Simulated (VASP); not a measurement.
# PW (P6_3/mmc) in VASP: relaxation of cell and atoms with PBE

Aim: the relaxation of cell and atoms of PW with PBE.

All numbers are computed with VASP 6.6.1; they aren't measurements. Logs are shortened: lines on timing, memory, paths and dates and some standing lists are left out, and cuts for length are marked.

### 1 The cell of the first run

It takes space group P6_3/mmc (No. 194, hexagonal). Conventional cell: a = 3.066 Å, b = 3.066 Å, c = 7.175 Å, α = 90.00°, β = 90.00°, γ = 120.00°. Within 3.3 Å of P (site symmetry -3m) lie 6 W at 2.52 Å and 6 P at 3.07 Å. Within 3.3 Å of W (site symmetry -6m2) lie 6 P at 2.52 Å and 6 W at 3.07 Å.

### 2 Relaxation of cell and atoms, PBE

Input file INCAR:

```
PREC = Accurate
ENCUT = 500
EDIFF = 1E-7
ISMEAR = 0
SIGMA = 0.1
LREAL = F
LASPH = T
NELM = 120
ALGO = Normal
ISIF = 3
LWAVE = F
LCHARG = F
GGA = PE
IBRION = 2
NSW = 100
EDIFFG = -0.01
GGA_COMPAT = F
NELMIN = 4
```

Input file KPOINTS:

```
Automatic mesh
0
Gamma
  15 15 6
```

Input file POSCAR:

```
PW
1.0
    3.0659809445      0.0000000000      0.0000000000
   -1.5329904722      2.6552173854      0.0000000000
    0.0000000000      0.0000000000      7.1754484600
P W
2 2
Direct
    0.0000000000      0.0000000000      0.0000000000
    0.0000000000      0.0000000000      0.5000000000
    0.3333333333      0.6666666667      0.2500000000
    0.6666666667      0.3333333333      0.7500000000
```

Potentials or basis: VASP PAW PBE potentials, release 64 (P, W_sv).

On the command line:

```sh
$ cat potpaw_PBE.64/P/POTCAR potpaw_PBE.64/W_sv/POTCAR > POTCAR
$ mpirun -np 1 vasp_std > vasp.out
```

OUTCAR:

```text
PREC = Accurate
   ENCUT = 500
   EDIFF = 1E-7
   ISMEAR = 0
   LREAL = F
   LASPH = T
   NELM = 120
   ISIF = 3
   GGA = PE
   IBRION = 2
   NSW = 100
   EDIFFG = -0.01
   NELMIN = 4

 ion  position               nearest neighbor table
   1  0.000  0.000  0.000-   3 2.52   4 2.52   3 2.52   4 2.52   4 2.52   3 2.52
   2  0.000  0.000  0.500-   3 2.52   4 2.52   3 2.52   4 2.52   4 2.52   3 2.52
   3  0.333  0.667  0.250-   1 2.52   2 2.52   1 2.52   2 2.52   1 2.52   2 2.52
   4  0.667  0.333  0.750-   1 2.52   2 2.52   1 2.52   2 2.52   1 2.52   2 2.52

  LATTYP: Found a hexagonal cell.
 ALAT       =     3.0659809445
 C/A-ratio  =     2.3403434626

  Lattice vectors:

 A1 = (   3.0659809445,   0.0000000000,   0.0000000000)
 A2 = (  -1.5329904722,   2.6552173854,   0.0000000000)
 A3 = (   0.0000000000,   0.0000000000,   7.1754484600)

Analysis of symmetry for initial positions (statically):
=====================================================================
 Subroutine PRICEL returns:
 Original cell was already a primitive cell.

 Routine SETGRP: Setting up the symmetry group for a
 hexagonal supercell.

 Subroutine GETGRP returns: Found 24 space group operations
 (whereof 12 operations were pure point group operations)
 out of a pool of 24 trial point group operations.

The static configuration has the point symmetry D_3d.
 The point group associated with its full space group is D_6h.

Analysis of symmetry for dynamics (positions and initial velocities):
=====================================================================
 Subroutine PRICEL returns:
 Original cell was already a primitive cell.

 Routine SETGRP: Setting up the symmetry group for a
 hexagonal supercell.

 Subroutine GETGRP returns: Found 24 space group operations
 (whereof 12 operations were pure point group operations)
 out of a pool of 24 trial point group operations.

The dynamic configuration has the point symmetry D_3d.
 The point group associated with its full space group is D_6h.

 Subroutine INISYM returns: Found 24 space group operations
 (whereof 12 operations are pure point group operations),
 and found     1 'primitive' translations

----------------------------------------------------------------------------------------

                                     Primitive cell

  volume of cell :      58.4142

  direct lattice vectors                    reciprocal lattice vectors
     3.065980945  0.000000000  0.000000000     0.326159888  0.188308499  0.000000000
    -1.532990472  2.655217385  0.000000000     0.000000000  0.376616998  0.000000000
     0.000000000  0.000000000  7.175448460     0.000000000  0.000000000  0.139364112

  length of vectors
     3.065980945  3.065980944  7.175448460     0.376616998  0.376616998  0.139364112

  position of ions in fractional coordinates (direct lattice)
     0.000000000  0.000000000  0.000000000
     0.000000000  0.000000000  0.500000000
     0.333333333  0.666666667  0.250000000
     0.666666667  0.333333333  0.750000000

  ion indices of the primitive-cell ions
   primitive index   ion index
                 1           1
                 2           2
                 3           3
                 4           4

----------------------------------------------------------------------------------------

 KPOINTS: Automatic mesh

Automatic generation of k-mesh.
 Grid dimensions read from file:
 generate k-points for:   15   15    6

 Generating k-lattice:

  Cartesian coordinates                     Fractional coordinates (reciprocal lattice)
     0.021743993  0.012553900  0.000000000     0.066666667  0.000000000  0.000000000
     0.000000000  0.025107800  0.000000000     0.000000000  0.066666667  0.000000000
     0.000000000  0.000000000  0.023227352     0.000000000  0.000000000  0.166666667

  Length of vectors
     0.025107800  0.025107800  0.023227352

  Shift w.r.t. Gamma in fractional coordinates (k-lattice)
     0.000000000  0.000000000  0.000000000

 Subroutine IBZKPT returns following result:
 ===========================================

 Found    108 irreducible k-points:

 Following reciprocal coordinates:
            Coordinates               Weight
  0.000000  0.000000  0.000000      1.000000
  0.066667 -0.000000  0.000000      6.000000
  0.133333 -0.000000  0.000000      6.000000
  0.200000  0.000000  0.000000      6.000000
  0.266667 -0.000000  0.000000      6.000000
  0.333333  0.000000  0.000000      6.000000
[... 16 lines left out ...]
  0.333333  0.200000  0.000000     12.000000
  0.400000  0.200000  0.000000      6.000000
 [... further k-points ...]
   k-points           NKPTS =    108   k-points in BZ     NKDIM =    108   number of bands    NBANDS=     23
   number of dos      NEDOS =    301   number of ions     NIONS =      4
   total plane-waves  NPLWV =  31104
   dimension x,y,z NGX =    24 NGY =   24 NGZ =   54
   dimension x,y,z NGXF=    48 NGYF=   48 NGZF=  108
   ions per type =               2   2
   NGX,Y,Z   is equivalent  to a cutoff of  13.01, 13.01, 12.51 a.u.
   NGXF,Y,Z  is equivalent  to a cutoff of  26.03, 26.03, 25.02 a.u.
 SYSTEM =  unknown system
   PREC   = accura    normal or accurate (medium, high low for compatibility)
   ISTART =      0    job   : 0-new  1-cont  2-samecut
   ICHARG =      2    charge: 1-file 2-atom 10-const
   ISPIN  =      1    spin polarized calculation?
   LNONCOLLINEAR =      F non collinear calculations
   LSORBIT =      F    spin-orbit coupling
   LASPH  =      T    aspherical Exc in radial PAW
   ENCUT  =  500.0 eV  36.75 Ry    6.06 a.u.   5.59  5.59 13.08*2*pi/ulx,y,z
   NELM   =    120;   NELMIN=  4; NELMDL= -5     # of ELM steps
   EDIFF  = 0.1E-06   stopping-criterion for ELM
   LREAL  =      F    real-space projection
   EDIFFG = -.1E-01   stopping-criterion for IOM
   NSW    =    100    number of steps for IOM
   IBRION =      2    ionic relax: 0-MD 1-quasi-New 2-CG
   NFREE  =      1    steps in history (QN), initial steepest desc. (CG)
   ISIF   =      3    stress and relaxation
   ISYM   =      2    0-nonsym 1-usesym 2-fastsym
   POTIM  = 0.5000    time-step for ionic-motion
   TEBEG  =    0.0;   TEEND  =   0.0 temperature during run
   PSTRESS=    0.0 pullay stress
   NELECT =      38.0000    total number of electrons
   NUPDOWN=      -1.0000    fix difference up-down
   EMIN   =  10.00;   EMAX   =-10.00  energy-range for DOS
   EFERMI =   0.00;   METHOD = LEGACY
   ISMEAR =     0;   SIGMA  =   0.10  broadening in eV -4-tet -1-fermi 0-gaus
   EFERMI_NEDOS =   21; number of points for ismear=-14 and -15
   IALGO  =     38    algorithm
   IMIX   =      4    mixing-type and parameters
     AMIX     =   0.40;   BMIX     =  1.00
     AMIX_MAG =   1.60;   BMIX_MAG =  1.00
  volume/ion in A,a.u.               =      14.60        98.55
  Fermi-wavevector in a.u.,A,eV,Ry     =   1.418502  2.680579 27.376920  2.012147
  Thomas-Fermi vector in A             =   2.539620
   LORBIT       =      0    0 simple, 1 ext, 2 COOP (PROOUT), +10 PAW based schemes
   GGA     = PE    functional components
   LHFCALC =     F    Hartree Fock is set to
   AEXX    =    0.0000 exact exchange contribution
   IVDW    =     0    specifies the selected vdW correction
   LEPSILON=     F    determine dielectric tensor
   LRPA    =     F    only Hartree local field effects (RPA)
 conjugate gradient relaxation of ions
 non-spin polarized calculation
 Gauss-broadening in eV      SIGMA  =   0.10
  energy-cutoff  :      500.00
  volume of cell :       58.41
 maximum number of plane-waves:      1514
 NGX is ok and might be reduce to    24
   NGX = 11   NGY = 11   NGZ = 27

--------------------------------------- Ionic step        1  -------------------------------------------

 number of electron      37.9999996 magnetization

 Free energy of the ion-electron system (eV)
  ---------------------------------------------------
  ext. energy  EPLUGINS =         0.00000000
  ---------------------------------------------------
  free energy    TOTEN  =       -36.53467122 eV

  energy without entropy =      -36.52331713  energy(sigma->0) =      -36.52899418

------------------------ aborting loop because EDIFF is reached ----------------------------------------

  FORCE on cell =-STRESS in cart. coord.  units (eV):
  Direction    XX          YY          ZZ          XY          YZ          ZX
  --------------------------------------------------------------------------------------
  -------------------------------------------------------------------------------------
  Total       -0.1573479     -0.1573479      0.3862648     -0.0000000      0.0000000      0.0000000
  in kB       -4.3157169     -4.3157169     10.5944190     -0.0000000      0.0000000      0.0000000
  external PRESSURE =       0.6543284 kB  Pullay stress =       0.0000000 kB

 VOLUME and BASIS-vectors are now :
 -----------------------------------------------------------------------------
  energy-cutoff  :      500.00
  volume of cell :       58.41
      direct lattice vectors                 reciprocal lattice vectors
     3.065980945  0.000000000  0.000000000     0.326159888  0.188308499  0.000000000
    -1.532990472  2.655217385  0.000000000     0.000000000  0.376616998  0.000000000
     0.000000000  0.000000000  7.175448460     0.000000000  0.000000000  0.139364112
[... 115 lines left out ...]
 POSITION                                       TOTAL-FORCE (eV/Angst)
 -----------------------------------------------------------------------------------
      0.00000      0.00000      0.00000        -0.000000      0.000000     -0.000000
      0.00000      0.00000      3.60573        -0.000000      0.000000     -0.000000
     -0.00000      1.76176      1.80287         0.000000     -0.000000     -0.000000
      1.52573      0.88088      5.40860         0.000000      0.000000      0.000000
 -----------------------------------------------------------------------------------
    total drift:                               -0.000000      0.000000     -0.000000

  FREE ENERGIE OF THE ION-ELECTRON SYSTEM (eV)
  ---------------------------------------------------
  free  energy   TOTEN  =       -36.5356178713 eV

  energy  without entropy=      -36.5240155150  energy(sigma->0) =      -36.52981669

--------------------------------------- Ionic step        5  -------------------------------------------

 number of electron      37.9999995 magnetization

 Free energy of the ion-electron system (eV)
  ---------------------------------------------------
  ext. energy  EPLUGINS =         0.00000000
  ---------------------------------------------------
  free energy    TOTEN  =       -36.53610019 eV

  energy without entropy =      -36.52453463  energy(sigma->0) =      -36.53031741

 E-fermi :  11.1231     XC(G=0): -12.7533

 val. band max:       11.1205414784   @ k =   0.4000   0.0667   0.0000
 cond. band min:      11.1262814477   @ k =   0.2667   0.2000   0.0000
 fundamental gap:      0.0057399693
 Fermi energy:        11.1230934004

 k-point     1 :       0.0000    0.0000    0.0000
  band No.  band energies     occupation
      1     -63.0140      2.00000
      2     -63.0132      2.00000
      3     -27.3211      2.00000
      4     -27.2639      2.00000
      5     -27.0507      2.00000
      6     -27.0507      2.00000
[... 15 lines left out ...]
     22      11.2280      0.13783
     23      15.7909      0.00000
[... 575 lines left out ...]
      1     -62.9824      2.00000
      2     -62.9824      2.00000
      3     -27.4704      2.00000
      4     -27.4636      2.00000
      5     -27.2683      2.00000
      6     -27.2637      2.00000
[... 15 lines left out ...]
     22      13.3416      0.00000
     23      14.2271      0.00000

 [... further k-points ...]
[... 5 lines left out ...]
  --------------------------------------------------------------------------------------
  -------------------------------------------------------------------------------------
  Total        0.0015009      0.0015009     -0.0025324      0.0000000      0.0000000      0.0000000
  in kB        0.0412116      0.0412116     -0.0695357      0.0000000      0.0000000      0.0000000
  external PRESSURE =       0.0042958 kB  Pullay stress =       0.0000000 kB

 VOLUME and BASIS-vectors are now :
 -----------------------------------------------------------------------------
  energy-cutoff  :      500.00
  volume of cell :       58.35
      direct lattice vectors                 reciprocal lattice vectors
     3.056717330 -0.000000000  0.000000000     0.327148340  0.188879182 -0.000000000
    -1.528358665  2.647194860 -0.000000000     0.000000000  0.377758364 -0.000000000
    -0.000000000  0.000000000  7.211062833    -0.000000000  0.000000000  0.138675813

 POSITION                                       TOTAL-FORCE (eV/Angst)
 -----------------------------------------------------------------------------------
      0.00000      0.00000      0.00000         0.000000     -0.000000     -0.000000
      0.00000      0.00000      3.60553         0.000000     -0.000000     -0.000000
     -0.00000      1.76480      1.80277        -0.000000      0.000000     -0.000000
      1.52836      0.88240      5.40830         0.000000     -0.000000      0.000000
 -----------------------------------------------------------------------------------
    total drift:                               -0.000000      0.000000     -0.000000

  FREE ENERGIE OF THE ION-ELECTRON SYSTEM (eV)
  ---------------------------------------------------
  free  energy   TOTEN  =       -36.5361001942 eV

  energy  without entropy=      -36.5245346300  energy(sigma->0) =      -36.53031741

 reached required accuracy - stopping structural energy minimisation
```

It took 5.9 min on 1 thread of Intel Xeon Platinum 8259CL at 2.50GHz (Skylake/Cascade Lake), shared host; peak memory 0.27 GiB.

What came out:

```
Free energy                            : -36.5361 eV
Relaxed volume                         : 14.59 Å³/atom
Relaxed cell                           : a = 3.057 Å, b = 3.057 Å, c = 7.211 Å, α = 90.00°, β = 90.00°, γ = 120.00°
Space group after relaxing (to 0.05 Å) : P6_3/mmc (No. 194)
Energy gained by relaxing              : 0.4 meV/atom
Ionic steps                            : 5
Pressure after relaxing                : 0.0 GPa
Band gap on the k mesh                 : zero (band 19 reaches 12.13 eV, above the bottom of band 20 at 10.29 eV)
```

The path:
| step | energy change (eV) | largest force (eV/Å) | pressure (GPa) | volume (Å³) |
| --- | --- | --- | --- | --- |
| 1 | 0.0000 | 0.0000 | 0.07 | 58.41 |
| 2 | -0.0013 | 0.0000 | -0.40 | 58.46 |
| 3 | -0.0013 | 0.0000 | -0.43 | 58.47 |
| 4 | -0.0009 | 0.0000 | 0.73 | 58.15 |
| 5 | -0.0014 | 0.0000 | 0.00 | 58.35 |

Final structure:
```cif
data_structure
_symmetry_space_group_name_H-M 'P 1'
_symmetry_Int_Tables_number 1
_cell_length_a 3.0567
_cell_length_b 3.0567
_cell_length_c 7.2111
_cell_angle_alpha 90.000
_cell_angle_beta 90.000
_cell_angle_gamma 120.000
_cell_volume 58.35
loop_
_atom_site_label
_atom_site_type_symbol
_atom_site_fract_x
_atom_site_fract_y
_atom_site_fract_z
_atom_site_occupancy
P1 P 0.00000 0.00000 0.00000 1
P2 P 0.00000 0.00000 0.50000 1
W1 W 0.33333 0.66667 0.25000 1
W2 W 0.66667 0.33333 0.75000 1
```

Caveat: spin-orbit coupling is left out, which moves the levels of the heavy elements.
